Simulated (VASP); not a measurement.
Output of a VASP run:

OUTCAR:
```
 ion  position               nearest neighbor table
   1  0.000  0.000  0.000-   2 3.14   2 3.14   2 3.14   2 3.14   2 3.14   2 3.14
   2  0.500  0.500  0.500-   1 3.14   1 3.14   1 3.14   1 3.14   1 3.14   1 3.14
  LATTYP: Found a face centered cubic cell.
 ALAT       =     6.2882632734
 Subroutine PRICEL returns:
 Original cell was already a primitive cell.
 Subroutine GETGRP returns: Found 48 space group operations
The static configuration has the point symmetry O_h .
The dynamic configuration has the point symmetry O_h .
 Subroutine INISYM returns: Found 48 space group operations
 Subroutine IBZKPT returns following result:
 Found     20 irreducible k-points:

 Following reciprocal coordinates:
            Coordinates               Weight
  0.000000  0.000000  0.000000      1.000000
  0.142857  0.000000  0.000000      8.000000
  0.285714  0.000000  0.000000      8.000000
  0.428571  0.000000  0.000000      8.000000
  0.142857  0.142857  0.000000      6.000000
  0.285714  0.142857  0.000000     24.000000
  0.428571  0.142857  0.000000     24.000000
 -0.428571  0.142857  0.000000     24.000000
 -0.285714  0.142857  0.000000     24.000000
 -0.142857  0.142857  0.000000     12.000000
  0.285714  0.285714  0.000000      6.000000
  0.428571  0.285714  0.000000     24.000000
 -0.428571  0.285714  0.000000     24.000000
 -0.285714  0.285714  0.000000     12.000000
  0.428571  0.428571  0.000000      6.000000
 -0.428571  0.428571  0.000000     12.000000
  0.428571  0.285714  0.142857     24.000000
 -0.428571  0.285714  0.142857     48.000000
 -0.428571  0.428571  0.142857     24.000000
 -0.285714  0.428571  0.142857     24.000000
   k-points           NKPTS =     20   k-points in BZ     NKDIM =     20   number of bands    NBANDS=     12
   number of dos      NEDOS =    301   number of ions     NIONS =      2
   total plane-waves  NPLWV =  32768
   dimension x,y,z NGX =    32 NGY =   32 NGZ =   32
   dimension x,y,z NGXF=    64 NGYF=   64 NGZF=   64
   ions per type =               1   1
   PREC   = accura    normal or accurate (medium, high low for compatibility)
   ISTART =      0    job   : 0-new  1-cont  2-samecut
   ICHARG =      2    charge: 1-file 2-atom 10-const
   ISPIN  =      1    spin polarized calculation?
   LNONCOLLINEAR =      F non collinear calculations
   LSORBIT =      F    spin-orbit coupling
   INIWAV =      1    electr: 0-lowe 1-rand  2-diag
   ENCUT  =  500.0 eV  36.75 Ry    6.06 a.u.   8.11  8.11  8.11*2*pi/ulx,y,z
   NELM   =    100;   NELMIN=  2; NELMDL= -5     # of ELM steps
   EDIFF  = 0.1E-05   stopping-criterion for ELM
   LREAL  =      F    real-space projection
   NLSPLINE    = F    spline interpolate recip. space projectors
   LMAXMIX     =    4 max onsite mixed and CHGCAR
   VOSKOWN=      0    Vosko Wilk Nusair interpolation
   EDIFFG = -.2E-01   stopping-criterion for IOM
   NSW    =     40    number of steps for IOM
   NBLOCK =      1;   KBLOCK =     40    inner block; outer block
   IBRION =      2    ionic relax: 0-MD 1-quasi-New 2-CG
   NFREE  =      1    steps in history (QN), initial steepest desc. (CG)
   ISIF   =      3    stress and relaxation
   ISYM   =      2    0-nonsym 1-usesym 2-fastsym
   TEIN   =    0.0    initial temperature
   TEBEG  =    0.0;   TEEND  =   0.0 temperature during run
   SMASS  =  -3.00    Nose mass-parameter (am)
   PSTRESS=  100.0 pullay stress
   NELECT =      16.0000    total number of electrons
   EFERMI =   0.00;   METHOD = LEGACY
   ISMEAR =     0;   SIGMA  =   0.05  broadening in eV -4-tet -1-fermi 0-gaus
   IALGO  =     38    algorithm
   LDIAG  =      T    sub-space diagonalisation (order eigenvalues)
   IMIX   =      4    mixing-type and parameters
     AMIX     =   0.40;   BMIX     =  1.00
     AMIX_MAG =   1.60;   BMIX_MAG =  1.00
     AMIN     =   0.10
   GGA     = PE    functional components
   VOSKOWN =     0    Vosko Wilk Nusair interpolation
   LHFCALC =     F    Hartree Fock is set to
   LHFONE  =     F    Hartree Fock one center treatment
...
```

File OSZICAR:
```
       N       E                     dE             d eps       ncg     rms          rms(c)
DAV:   1     0.736440838044E+02    0.73644E+02   -0.72801E+03   480   0.116E+03
DAV:   2    -0.376372675293E+01   -0.77408E+02   -0.72418E+02   552   0.207E+02
DAV:   3    -0.778124175398E+01   -0.40175E+01   -0.39874E+01   684   0.443E+01
DAV:   4    -0.797421221282E+01   -0.19297E+00   -0.19282E+00   712   0.906E+00
DAV:   5    -0.797661793267E+01   -0.24057E-02   -0.24056E-02   648   0.101E+00    0.216E+01
DAV:   6    -0.790713947017E+01    0.69478E-01   -0.11576E-01   580   0.231E+00    0.129E+01
DAV:   7    -0.790697871085E+01    0.16076E-03   -0.14377E-01   636   0.294E+00    0.743E-01
DAV:   8    -0.790639736731E+01    0.58134E-03   -0.15834E-02   576   0.712E-01    0.271E-01
DAV:   9    -0.790661272677E+01   -0.21536E-03   -0.65137E-04   608   0.211E-01    0.984E-02
DAV:  10    -0.790670153708E+01   -0.88810E-04   -0.74055E-05   584   0.619E-02    0.242E-02
DAV:  11    -0.790671757235E+01   -0.16035E-04   -0.20083E-05   600   0.343E-02    0.947E-03
DAV:  12    -0.790671731593E+01    0.25642E-06   -0.44968E-07   460   0.462E-03
   1 F= -.40268080E+01 E0= -.40268080E+01  d E =-.402681E+01
```

File OUTCAR:
```
------------------------ aborting loop because EDIFF is reached ----------------------------------------
  FORCE on cell =-STRESS in cart. coord.  units (eV):
  Direction    XX          YY          ZZ          XY          YZ          ZX
  --------------------------------------------------------------------------------------
  Total        3.8534171      3.8534171      3.8534171      0.0000000      0.0000000      0.0000000
  in kB       99.3171950     99.3171950     99.3171950      0.0000000      0.0000000      0.0000000
  external PRESSURE =      -0.6828050 kB  Pullay stress =     100.0000000 kB
  volume of cell :       62.16
      direct lattice vectors                 reciprocal lattice vectors
     0.000000000  3.144131637  3.144131637    -0.159026421  0.159026421  0.159026421
     3.144131637  0.000000000  3.144131637     0.159026421 -0.159026421  0.159026421
     3.144131637  3.144131637  0.000000000     0.159026421  0.159026421 -0.159026421
 POSITION                                       TOTAL-FORCE (eV/Angst)
 -----------------------------------------------------------------------------------
      0.00000      0.00000      0.00000        -0.000000     -0.000000     -0.000000
      3.14413      3.14413      3.14413         0.000000      0.000000      0.000000
 -----------------------------------------------------------------------------------
    total drift:                                0.000000     -0.000000     -0.000000
  FREE ENERGIE OF THE ION-ELECTRON SYSTEM (eV)
  ---------------------------------------------------
  free  energy   TOTEN  =        -7.9067173159 eV

  energy  without entropy=       -7.9067173159  energy(sigma->0) =       -7.90671732
  enthalpy is  TOTEN    =        -4.0268080016 eV   P V=        3.8799093143

 reached required accuracy - stopping structural energy minimisation
```
(Selected blocks of OUTCAR.)

### POSCAR
```
SrTe
1
    0.0000000000     3.1441316367     3.1441316367
    3.1441316367     0.0000000000     3.1441316367
    3.1441316367     3.1441316367    -0.0000000000
Sr Te
1 1
Direct
  0.0000000000   0.0000000000   0.0000000000
  0.5000000000   0.5000000000   0.5000000000
```

Task: Reconstruct the remaining input files.

Result: Several could match; the one computed here: the input of the run itself, PBE GGA, plane waves, VASP's PBE PAW potentials (set 64).

KPOINTS:
```
Automatic mesh
0
Gamma
  7 7 7
0 0 0
```

### INCAR
```
ALGO = Normal
EDIFF = 1E-6
EDIFFG = -0.02
ENCUT = 500
GGA = PE
IBRION = 2
ISIF = 3
ISMEAR = 0
LASPH = .TRUE.
LCHARG = .FALSE.
LMAXMIX = 4
LREAL = .FALSE.
LWAVE = .FALSE.
NELM = 100
NSW = 40
PREC = Accurate
PSTRESS = 100
SIGMA = 0.05
SYSTEM = SrTe
```

POTCAR, in this order: Sr_sv Te (PBE.64 set). Program: vasp_std.

The compound is SrTe in the rock salt structure. It was relaxed first under an external pressure of 10 GPa.
